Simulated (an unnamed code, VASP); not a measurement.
**Two plane-wave programs on Si6P**

```
Si P
1.0
     4.70140    0.00000    0.00000
     0.00000    4.70140    0.00000
     0.00000    0.00000    4.70140
Si P
6 1
Direct
  0.19895 0.50000 0.50000
  0.50000 0.50000 0.80105
  0.50000 0.50000 0.19895
  0.50000 0.19895 0.50000
  0.50000 0.80105 0.50000
  0.80105 0.50000 0.50000
  0.00000 0.00000 0.00000
```

Change from the starting cell: species swapped into the GdB6 type (Pm-3m, No. 221).

Alike in both runs: task relaxation of cell and atoms; functional PBE; k mesh 4 × 4 × 4; occupations gaussian, width 0.1 eV; no spin polarisation.

|  | VASP | unnamed code |
| --- | --- | --- |
| version | VASP 6.6.1 | unnamed code |
| potentials or method | VASP PAW PBE potentials, release 64 (Si, P) | scalar-relativistic, plane waves, PAW |
| plane-wave cutoff (eV) | 600 | 420 |
| valence electrons in the cell | 29 | 29 |

The unnamed code gave:

| Item | Value |
| --- | --- |
| gap on the k mesh at the Fermi level, each at its own relaxed structure (eV) | none |
| relaxed volume (Å³/atom) | 27.09 |
| relaxed cell length with the largest relative difference (Å) | 5.745 |
| energy change over the relaxation (meV/atom) | -2144 |

Which values does VASP return?

gap on the k mesh at the Fermi level, each at its own relaxed structure (eV): none; relaxed volume (Å³/atom): 27.08; relaxed cell length with the largest relative difference (Å): 5.744; energy change over the relaxation (meV/atom): -2127.

A gap of «none» marks a metal or a gap that the smearing closes.

Caveats: the volume moved by over 15 % (VASP).

Run times:

|  | VASP | unnamed code |
| --- | --- | --- |
| wall time | not given | 24 s |
| run on | 1 core | 1 thread |
| processor | Intel Xeon 6975P-C (Granite Rapids) | Intel Xeon Platinum 8375C (Ice Lake) |
| launch command | `mpirun -np 1 vasp_std > vasp.out` | `dft run input.yaml --threads 1 --pin off --max-ram 2048MiB --backend cpu --events-out ev --progress --plain --runs-dir out` |

Each time is that of a single run on a host shared with other jobs, which can slow it. The unnamed code's time covers its whole relaxation, of 10 steps. The unnamed code was a development build. These times show the scale of the cost.
